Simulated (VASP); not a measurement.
Here is the system:

```yaml
crystal:
  lattice:
    - [0.00000, 2.86715, 2.86715]
    - [2.86715, 0.00000, 2.86715]
    - [2.86715, 2.86715, 0.00000]
  atoms:
    - { symbol: Zn, position: [0.03488, 0.03488, 0.96512] }
    - { symbol: Se, position: [0.25000, 0.25000, 0.25000] }
```

Method: PBE GGA, VASP's PBE PAW potentials (set 64) (plane waves; VASP). Settings: 480 eV cut-off, 8×8×8 Γ-centred mesh, Gaussian smearing of 0.050 eV, potentials Zn Se.

Problem. Give the force on each atom (eV/Å).

Solution. 
| atom | Fx | Fy | Fz |
|---|---|---|---|
| Zn1 | 0.000 | 0.000 | -0.990 |
| Se2 | 0.000 | 0.000 | 0.990 |

Problem. Give the stress tensor in GPa (positive for a compressed cell).

Solution. 
```
1.41  3.26  0.00
3.26  1.41  0.00
0.00  0.00  0.55
```
The pressure is its mean diagonal, 1.12 GPa.

The compound is ZnSe in the zinc blende structure. This cell was strained or had an atom moved on purpose.
